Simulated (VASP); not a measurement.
VASP runs on CaF₂ (fluorite) share one base input (PBE GGA, plane waves, VASP's PBE PAW potentials (set 64)) and change the settings named in each case.

**POSCAR**
```
CaF2
1
    0.0000000000     2.6790530000     2.7246080000
    2.7372100000     0.0000000000     2.7246080000
    2.7372100000     2.6790530000     0.0000000000
Ca F
1 2
Direct
  0.0000000000   0.0000000000   0.0000000000
  0.2500000000   0.2500000000   0.2500000000
  0.7369940000   0.7630060000   0.7630060000
```

**KPOINTS**
```
Automatic mesh
0
Gamma
6 6 6
0 0 0
```

**INCAR**
```
# general
SYSTEM = CaF2
PREC   = Accurate
ENCUT  = 520
LREAL  = .FALSE.
LASPH  = .TRUE.

# electronic loop
EDIFF  = 1E-6
NELM   = 100
ALGO   = Normal

# smearing
ISMEAR = 0
SIGMA  = 0.05

# functional
GGA    = PE

# ions
ISIF   = 2

# output
LWAVE  = .FALSE.
LCHARG = .FALSE.
```

POTCAR, in this order: Ca_sv F (PBE.64 set). Program: vasp_std.

```
change       E(σ→0) (eV/atom)  pressure (GPa)  largest force (eV/Å)  gap on the mesh (eV)  plane waves
-----------  ----------------  --------------  --------------------  --------------------  -----------
base run              -5.7649            4.45                 0.352                  7.30         1087
ENCUT = 275           -5.8740          -90.91                 0.337                  7.61          428
ENCUT = 425               ___             ___                   ___                  7.31          813
ENCUT = 450               ___             ___                 0.353                  7.31          882
ENCUT = 525           -5.7649            4.47                 0.353                  7.30         1103
ENCUT = 600           -5.7664            4.32                 0.352                  7.30         1355
ENCUT = 625           -5.7669            4.26                 0.352                  7.30         1432
ENCUT = 650           -5.7674            4.23                 0.352                  7.30         1520
```

### Question
Fill in the missing entries.

### Answer

- ENCUT = 450, E(σ→0) (eV/atom): -5.7680
- ENCUT = 450, pressure (GPa): 2.29
- ENCUT = 425, E(σ→0) (eV/atom): -5.7719
- ENCUT = 425, pressure (GPa): -0.12
- ENCUT = 425, largest force (eV/Å): 0.356

Left out are runs that ran out of time, are held back, or changed the cell or the kind of run, fixed moments of cells without a moment, rows past the twelfth, gaps on odd meshes, pressures of charged cells and columns that move by less than the noise.

The compound is CaF2 in the fluorite structure. The cell was not relaxed at this level, it is distorted from the ideal structure.
